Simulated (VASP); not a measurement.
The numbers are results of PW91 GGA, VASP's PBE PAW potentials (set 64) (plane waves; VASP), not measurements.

The input files of a VASP run:

**INCAR**
```
NELM = 100   ! most electronic steps
NSW = 60
SIGMA = 0.05   ! width (eV)
EDIFFG = -0.01
SYSTEM = EuS
ALGO = Normal   ! blocked Davidson
IBRION = 2   ! conjugate gradients
EDIFF = 1E-6   ! SCF stop (eV)
ENCUT = 520
ISIF = 3   ! ions, shape and volume
LWAVE = F
LCHARG = F
LREAL = F
GGA = 91
PREC = Accurate
LASPH = T   ! aspherical one-centre terms
LMAXMIX = 6   ! l cut-off of mixed one-centre charges
ISMEAR = 0   ! Gaussian
```

File KPOINTS:
```
Automatic mesh
0
Gamma
7 7 7
0 0 0
```

### POSCAR
```
EuS
1.0
  0.0000000000   2.9850000000   2.9850000000
  2.9850000000   0.0000000000   2.9850000000
  2.9850000000   2.9850000000   0.0000000000
Eu S
1 1
Cartesian
  0.0000000000   0.0000000000   0.0000000000
  2.9850000000   2.9850000000   2.9850000000
```

POTCAR, in this order: Eu_2 S (PBE.64 set). Program: vasp_std.

**Question.** What will the output report for the number of irreducible k-points (NKPTS), largest plane-wave count, number of space-group operations, FFT grid (NGX, NGY, NGZ)?

**Answer.** 
```
Quantity                                       Value
--------------------------------------  ------------
number of irreducible k-points (NKPTS)            20
largest plane-wave count                        1459
number of space-group operations                  48
FFT grid (NGX, NGY, NGZ)                32 × 32 × 32
```

The compound is EuS in the rock salt structure. This run relaxes it. Symmetry was kept, so distortions that lower it aren't found. The 4f electrons are frozen in the core of the lanthanide potential, so 4f levels, which can set the real gap, and their magnetism are missing.
